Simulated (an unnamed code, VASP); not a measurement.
# BAs (honeycomb BAs bilayer, AA'): VASP beside the unnamed code, part 2 of 2

Aim: how closely do two programs agree when they are given the same cell, functional and k mesh? Of the first pair: The structure shown is the start of the unnamed-code relaxation below; VASP solves that cell, so the two are compared at the walk's first step.

VASP 6.6.1 and the unnamed code.

So far: The starting structure; the unnamed code: relaxation, PBE with D3(BJ); VASP: single point, PBE with D3(BJ), start cell, pair 1.

## (3) VASP: single point, PBE with D3(BJ), start cell, pair 1 (continued)

Level of this step: PBE with D3(BJ); plane waves and PAW (As, B) (VASP).

Numbers of over 12 decimals in the logs are rounded to 6 here.

From OUTCAR (step 3):

```text
ion  position               nearest neighbor table
   1  0.667  0.333  0.459-   3 1.96   3 1.96   3 1.96
   2  0.333  0.667  0.541-   4 1.96   4 1.96   4 1.96
   3  0.333  0.667  0.459-   1 1.96   1 1.96   1 1.96
   4  0.667  0.333  0.541-   2 1.96   2 1.96   2 1.96

  LATTYP: Found a hexagonal cell.
 ALAT       =     3.3900000000
 C/A-ratio  =    10.9144542773

 Subroutine GETGRP returns: Found 12 space group operations
 (whereof 12 operations were pure point group operations)

The static configuration has the point symmetry D_3d.

 Found     19 irreducible k-points:

   k-points           NKPTS =     19   k-points in BZ     NKDIM =     19   number of bands    NBANDS=     14

   dimension x,y,z NGX =    24 NGY =   24 NGZ =  250
   dimension x,y,z NGXF=    48 NGYF=   48 NGZF=  500

   ENCUT  =  420.0 eV  30.87 Ry    5.56 a.u.   5.66  5.66 61.83*2*pi/ulx,y,z

   NELECT =      16.0000    total number of electrons

 k-points in reciprocal lattice and weights: Automatic mesh
   0.00000000  0.00000000  0.00000000       0.007
   0.08333333 -0.00000000  0.00000000       0.042
   0.16666667  0.00000000  0.00000000       0.042
   0.25000000  0.00000000  0.00000000       0.042
   0.33333333 -0.00000000  0.00000000       0.042
   0.41666667 -0.00000000  0.00000000       0.042
   0.50000000  0.00000000  0.00000000       0.021
   0.08333333  0.08333333  0.00000000       0.042
   0.16666667  0.08333333  0.00000000       0.083
[...]
0.33333333  0.25000000  0.00000000       0.083
   0.33333333  0.33333333  0.00000000       0.014

 dipolmoment           0.000000      0.000000     -0.000000 electrons x Angstroem

 average (electrostatic) potential at core
       1 -58.0611       2 -58.0611       3 -36.7605       4 -36.7605

 E-fermi :  -3.1006

 k-point     1 :       0.0000    0.0000    0.0000
  band No.  band energies     occupation
    ...
      4      -5.8096      2.00000
      5      -5.3230      2.00000
      6      -5.3230      2.00000
      7      -4.9301      2.00000
      8      -4.9301      2.00000
      9      -0.6950      0.00000
     10       0.5119      0.00000
     11       0.6787      0.00000
     12       0.8917      0.00000
     13       0.8917      0.00000
    ...

 k-point     2 :       0.0833   -0.0000    0.0000
  band No.  band energies     occupation
    ...
      4      -6.0161      2.00000
      5      -5.6934      2.00000
      6      -5.5373      2.00000
      7      -5.5338      2.00000
      8      -5.1340      2.00000
      9      -0.3849      0.00000
     10       0.5047      0.00000
     11       0.7129      0.00000
     12       1.2198      0.00000
     13       1.2503      0.00000
    ...

 k-point     3 :       0.1667    0.0000    0.0000
  band No.  band energies     occupation
    ...
      4      -7.4416      2.00000
      5      -6.8642      2.00000
      6      -6.0313      2.00000
      7      -5.6093      2.00000
      8      -5.3860      2.00000
      9      -0.5263      0.00000
     10       0.3498      0.00000
     11       1.0436      0.00000
     12       1.2325      0.00000
     13       1.6069      0.00000
    ...

 Edisp (eV)   -0.83193

  Total      -0.21733    -0.21733     2.40559     0.00000     0.00000    -0.00000
  in kB      -0.94558    -0.94558    10.46646     0.00000     0.00000    -0.00000
  external pressure =        2.86 kB  Pullay stress =        0.00 kB

  energy-cutoff  :      420.00
  volume of cell :      368.24
      direct lattice vectors                 reciprocal lattice vectors
     3.390000000  0.000000000  0.000000000     0.294985251  0.170309821  0.000000000
    -1.695000000  2.935826000  0.000000000     0.000000000  0.340619642  0.000000000
     0.000000000  0.000000000 37.000000000     0.000000000  0.000000000  0.027027027

 POSITION                                       TOTAL-FORCE (eV/Angst)
 -----------------------------------------------------------------------------------
      1.69500      0.97861     17.00000         0.000000     -0.000000     -0.645984
      0.00000      1.95722     20.00000        -0.000000     -0.000000      0.645984
      0.00000      1.95722     17.00000        -0.000000     -0.000000     -0.159872
      1.69500      0.97861     20.00000         0.000000      0.000000      0.159872
 -----------------------------------------------------------------------------------
    total drift:                                0.000000     -0.000142     -0.000000

  FREE ENERGIE OF THE ION-ELECTRON SYSTEM (eV)
  ---------------------------------------------------
  free  energy   TOTEN  =       -21.5798739793 eV

  energy  without entropy=      -21.5777307937  energy(sigma->0) =      -21.57880239

 vacuum level on the upper side and lower side of the slab         1.625         1.625

 total charge
# of ion       s       p       d       tot
------------------------------------------
    1        1.166   1.712   0.075   2.953
    2        1.166   1.712   0.075   2.953
    3        0.685   1.142   0.000   1.827
    4        0.685   1.142   0.000   1.827
--------------------------------------------------
tot          3.702   5.708   0.150   9.560

[... 3 further parts left out ...]
```

## (4) Side by side

Known differences besides the potentials themselves: the unnamed code cuts the interaction across the vacuum, VASP repeats the sheet with a dipole correction (LDIPOL); the data sets hold 36 valence electrons in the unnamed code (on its default PAW (the set named soft_2) files) and 16 in VASP. Total energies have different zeros and are not compared.

Forces (eV/Å; atoms numbered as in POSCAR):

```
atom       unnamed x, y, z          VASP x, y, z
 As1  0.000, 0.000, -0.646  0.000, 0.000, -0.646
 As2   0.000, 0.000, 0.646   0.000, 0.000, 0.646
  B3  0.000, 0.000, -0.158  0.000, 0.000, -0.160
  B4   0.000, 0.000, 0.158   0.000, 0.000, 0.160
```

The forces differ by 0.8 meV/Å r.m.s., which is 0.3 % of the r.m.s. force of 0.272 eV/Å (both taken over all components). Where the cell holds vacuum, a pressure given here is an average over it and none of the material.

## (5) the unnamed code: relaxation, PBE with D3(BJ)

This run makes the geometry at which the two programs are then compared.

The structure compared here is the end of the unnamed-code relaxation.

This is the run of step 2 again, met here at its other cell.

## (6) VASP: single point, PBE with D3(BJ), relaxed cell, pair 2

The same cell, functional, mesh and smearing now go to VASP, with its own data sets.

INCAR

```
SYSTEM = BAs
PREC = Accurate
ENCUT = 420
EDIFF = 1E-06
NELM = 120
ISMEAR = -1
SIGMA = 0.05
LREAL = .FALSE.
ALGO = Normal
GGA = PE
IVDW = 12
NBANDS = 14
LORBIT = 11
LWAVE = .FALSE.
LCHARG = .FALSE.
ISIF = 2
LDIPOL = .TRUE.
IDIPOL = 3
DIPOL = 0.5 0.5 0.5
LVHAR = .TRUE.
LASPH = .TRUE.
GGA_COMPAT = .FALSE.
EFERMI = MIDGAP
NELMDL = -8
```

POSCAR

```
BAs
1.0
    3.3718932118      0.0000000000      0.0000000000
   -1.6859466059      2.9201451803      0.0000000000
    0.0000000000      0.0000000000     36.9999999988
As B
2 2
Direct
    0.6666666666      0.3333333332      0.4455803863
    0.3333333332      0.6666666666      0.5544196137
    0.3333333332      0.6666666666      0.4454405238
    0.6666666666      0.3333333332      0.5545594762
```

KPOINTS

```
Automatic mesh
0
Gamma
12 12 1
0 0 0
```

PAW data sets: As and B (PBE family, release 64).

On the command line:

```
mpirun -np 1 vasp_std
```

Output:

```text
[... set-up lines as in an earlier step ...]
 entering main loop
       N       E                     dE             d eps       ncg     rms          rms(c)
DAV:   1     0.103055081409E+03    0.10306E+03   -0.41696E+03   532   0.644E+02
DAV:   2    -0.898183750524E+01   -0.11204E+03   -0.10025E+03   914   0.126E+02
DAV:   3    -0.222782402237E+02   -0.13296E+02   -0.13137E+02   718   0.577E+01
DAV:   4    -0.226371120265E+02   -0.35887E+00   -0.35723E+00   708   0.111E+01
[...]
DAV:  23    -0.212479014875E+02   -0.36536E-05   -0.89547E-08   446   0.122E-03    0.263E-04
DAV:  24    -0.212479027015E+02   -0.12140E-05   -0.17262E-08   530   0.535E-04    0.519E-05
DAV:  25    -0.212479031207E+02   -0.41917E-06   -0.37562E-09   458   0.243E-04
   1 F= -.21942489E+02 E0= -.21942485E+02  d E =-.716712E-05
```

Parts of OUTCAR (step 6):

```text
 Edisp (eV)   -0.69459

  Total       0.38609     0.38609    -0.00816     0.00000    -0.00000     0.00000
  in kB       1.69791     1.69791    -0.03587     0.00000    -0.00000     0.00000
  external pressure =        1.12 kB  Pullay stress =        0.00 kB

 POSITION                                       TOTAL-FORCE (eV/Angst)
 -----------------------------------------------------------------------------------
      1.68595      0.97338     16.48647         0.000000      0.000000      0.000802
     -0.00000      1.94676     20.51353         0.000000     -0.000000     -0.000802
     -0.00000      1.94676     16.48130         0.000000     -0.000000     -0.001630
      1.68595      0.97338     20.51870        -0.000000      0.000000      0.001630
 -----------------------------------------------------------------------------------
    total drift:                                0.000000      0.000000      0.000000

  FREE ENERGIE OF THE ION-ELECTRON SYSTEM (eV)
  ---------------------------------------------------
  free  energy   TOTEN  =       -21.9424888223 eV

  energy  without entropy=      -21.9424816552  energy(sigma->0) =      -21.94248524

[... 1 part as in an earlier step ...]

[... 2 further parts left out ...]
[key lines of the parts left out:]
E-fermi :  -2.9600
```

## (7) Side by side

What differs besides the data sets and the points named for the pairs above, as far as they apply: the data sets hold 36 valence electrons in the unnamed code (on its default PAW (the set named soft_2) files) and 16 in VASP. Total energies have different zeros and are not compared.

The two programs side by side:

```
              quantity  unnamed  VASP  difference
gap on the k mesh (eV)   1.040  1.034      +0.006
```

A gap on the mesh is an upper bound, since the band edges may lie between its points. Where the cell holds vacuum, a pressure given here is an average over it and none of the material.

## (8) Outcome

```
r.m.s. force difference (single point, PBE with D3(BJ), start cell, pair 1)           : 0.30 % of the r.m.s. force
difference in gap on the k mesh (single point, PBE with D3(BJ), relaxed cell, pair 2) : 0.0060 eV
```

In words: The r.m.s. force difference is 0.30 % of the r.m.s. force (single point, PBE with D3(BJ), start cell, pair 1), within the 3 % picked in this series as the mark of a large difference. The data sets hold unlike numbers of valence electrons (36 in the unnamed code and 16 in VASP), so part of the differences may come from the potentials. Such differences can come from data sets, numerical settings and the points named under the comparisons, not from the functional's error against experiment.

[Lines on the potential files, build, host, timing and source positions are cut from VASP's logs without a mark.]

[Logs are printed without paths, hosts, clocks, repeated set-up lines and the standing remarks that a program may print on its own settings, such as how far it seeks lower states.]

[Hosts, paths, dates, database ids (printed as entryN), source tags and the programs' standing remarks are cut or masked in the printed files.]

[VASP runs that did not converge can be left out without a line of their own.]
